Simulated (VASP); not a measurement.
Input:

```
HgSe
1.0
    0.00000     3.10080     3.10080
    3.10080     0.00000     3.10080
    3.10080     3.10080     0.00000
Hg Se
1 1
Direct
  0.00000   0.00000   0.00000
  0.25000   0.25000   0.25000
```

Method: PBE GGA, VASP's PBE PAW potentials (set 64) (plane waves; VASP 6.6.1). Numerical set-up: 400 eV cut-off, 7×7×7 Γ-centred mesh, first-order Methfessel-Paxton smearing of 0.050 eV, potentials Hg Se.

Problem. Give the stress tensor in GPa (positive for a compressed cell).

Solution. 
```
1.51  0.00  0.00
0.00  1.51  0.00
0.00  0.00  1.51
```
The pressure is its mean diagonal, 1.51 GPa.

The compound is HgSe in the zinc blende structure. The cell was not relaxed at this level. The run is one of a series of settings (ISMEAR = 1 against the base run), some of them coarse on purpose.
